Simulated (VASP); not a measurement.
Calculation: PBE GGA, VASP's PBE PAW potentials (set 64) (plane waves; VASP 6.6.1).

VASP ran on this input.

### INCAR
```
SYSTEM = ZrSe2
PREC = Accurate
ENCUT = 520
EDIFF = 1E-6
NELM = 100
ALGO = Normal
LREAL = .FALSE.
LASPH = .TRUE.
ISMEAR = 0
SIGMA = 0.05
GGA = PE
LMAXMIX = 4
LWAVE = .FALSE.
LCHARG = .TRUE.
```

POSCAR:
```
ZrSe2
1
    1.9052554871    -3.2999995399    -0.0000000000
    1.9052554871     3.2999995399     0.0000000000
    0.0000000000     0.0000000000     6.8962709693
Zr Se
1 2
Direct
  0.0000000000   0.0000000000   0.0000000000
  0.3333330000   0.6666670000   0.2286666023
  0.6666670000   0.3333330000   0.7713333977
```

**KPOINTS**
```
Regular mesh
0
Gamma
6 6 3
0 0 0
```

POTCAR, in this order: Zr_sv Se (PBE.64 set). Program: vasp_std.

Without a dispersion term in the relaxation, distances and binding between the weakly bound layers, chains or molecules are unreliable, and so is what depends on them.

Problem. What does the run give for the energy per atom (σ→0)?

Solution. 
| Item | Value |
|---|---|
| energy per atom (σ→0) | -629.9 kJ/mol of atoms |

### OSZICAR
```
...
DAV:   8    -0.195827896271E+02    0.30365E-02   -0.95584E-02   696   0.193E+00    0.498E-01
DAV:   9    -0.195845041058E+02   -0.17145E-02   -0.90243E-03   816   0.713E-01    0.234E-01
DAV:  10    -0.195848022001E+02   -0.29809E-03   -0.12921E-03   648   0.281E-01    0.719E-02
DAV:  11    -0.195848320135E+02   -0.29813E-04   -0.86061E-05   744   0.649E-02    0.254E-02
DAV:  12    -0.195848569047E+02   -0.24891E-04   -0.56074E-05   632   0.472E-02    0.105E-02
DAV:  13    -0.195848616860E+02   -0.47812E-05   -0.47646E-06   776   0.139E-02    0.356E-03
DAV:  14    -0.195848619514E+02   -0.26543E-06   -0.12837E-06   528   0.740E-03
   1 F= -.19584862E+02 E0= -.19584862E+02  d E =-.169908E-11
```

The compound is ZrSe2 in the 1T layered structure. It was relaxed first, which changed the volume by +15 %.
